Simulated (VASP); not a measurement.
Crystal: Cu2Mo.

```xyz
6
Lattice="0.0000 3.5376 3.5376 3.5376 0.0000 3.5376 3.5376 3.5376 0.0000" Properties=species:S:1:pos:R:3 pbc="T T T"
Cu    0.8844    0.8844    0.8844
Cu    0.8844    2.6532    2.6532
Cu    2.6532    2.6532    0.8844
Cu    2.6532    0.8844    2.6532
Mo    3.5376    3.5376    3.5376
Mo    5.3064    5.3064    5.3064
```

The cell was built by a generator and needn't be a form met in nature.

```yaml
Program: VASP 6.6.1
Task: relaxation of cell and atoms
Functional: PBE
Potentials_or_basis: VASP PAW PBE potentials, release 64 (Cu, Mo_sv)
Cutoff: 520 eV
k_mesh: 4 × 4 × 4
Occupations: gaussian, width 0.15 eV
Spin: no spin polarisation
```

At the start: pressure -18.5 GPa; volume 14.76 Å³/atom.

Task: How do energy, volume and symmetry change on relaxing?

Result: Over 6 steps the energy falls by 108.0 meV/atom and the volume is 13.04 Å³/atom (-11.6 %); space group Fd-3m (No. 227, to 0.05 Å).

The path:
| step | energy change (eV) | largest force (eV/Å) | pressure (GPa) | volume (Å³) |
| --- | --- | --- | --- | --- |
| 1 | 0.0000 | 0.0000 | -18.49 | 88.54 |
| 2 | 0.2871 | 0.0000 | 38.47 | 68.46 |
| 3 | -0.6478 | 0.0000 | -1.33 | 78.22 |
| 4 | -0.6468 | 0.0000 | 1.38 | 77.83 |
| 5 | -0.6431 | 0.0000 | -2.64 | 78.97 |
| 6 | -0.6477 | 0.0000 | -0.01 | 78.27 |

Final structure:
```xyz
6
Lattice="0.0000 3.3951 3.3951 3.3951 0.0000 3.3951 3.3951 3.3951 0.0000" Properties=species:S:1:pos:R:3 pbc="T T T"
Cu    0.8488    0.8488    0.8488
Cu    0.8488    2.5463    2.5463
Cu    2.5463    2.5463    0.8488
Cu    2.5463    0.8488    2.5463
Mo    3.3951    3.3951    3.3951
Mo    5.0926    5.0926    5.0926
```

Caveat: the k mesh is coarse (spacing up to 0.38 Å⁻¹), so the values aren't converged.

The PBE cell relaxation behind this (6 atoms in its input) took 1.9 min on one MPI rank of Intel Xeon Platinum 8259CL (Skylake/Cascade Lake). Command: `mpirun -np 1 vasp_std > vasp.out`. The host was shared with other jobs.
